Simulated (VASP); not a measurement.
Given:

```
SnS2
1.0
    1.86767    -3.23491     0.00000
    1.86767     3.23491     0.00000
    0.00000     0.00000     6.58142
Sn S
1 2
Cartesian
  0.00000   0.00000   0.00000
  1.86767   1.07830   1.51118
  1.86767  -1.07830   5.07024
```

Calculation: revTPSS meta-GGA, VASP's PBE PAW potentials (set 64) (plane waves; VASP). Run with 520 eV cut-off, 7×7×4 Γ-centred mesh, Gaussian smearing of 0.050 eV, potentials Sn_d S.

Without a dispersion term in the relaxation, distances and binding between the weakly bound layers, chains or molecules are unreliable, and so is what depends on them.

**Question.** The ions and cell shape at fixed volume are relaxed. Give the cell that the relaxation ends in.

**Answer.** 
```
SnS2
1.0
    1.83172    -3.17264     0.00000
    1.83172     3.17264     0.00000
    0.00000     0.00000     6.84228
Sn S
1 2
Direct
  0.00000   0.00000   0.00000
  0.33333   0.66667   0.21661
  0.66667   0.33333   0.78339
```
Space group P-3m1 (164), at a tolerance of 0.03 Å.

**Question.** How much energy does the relaxation gain?

**Answer.** The energy (σ→0) changes by -17.9 meV/atom, in 6 ionic steps.

The compound is SnS2 in the 1T layered structure. This cell is one point of a volume scan, at 1.06 of the reference volume. Symmetry was kept, so distortions that lower it aren't found.
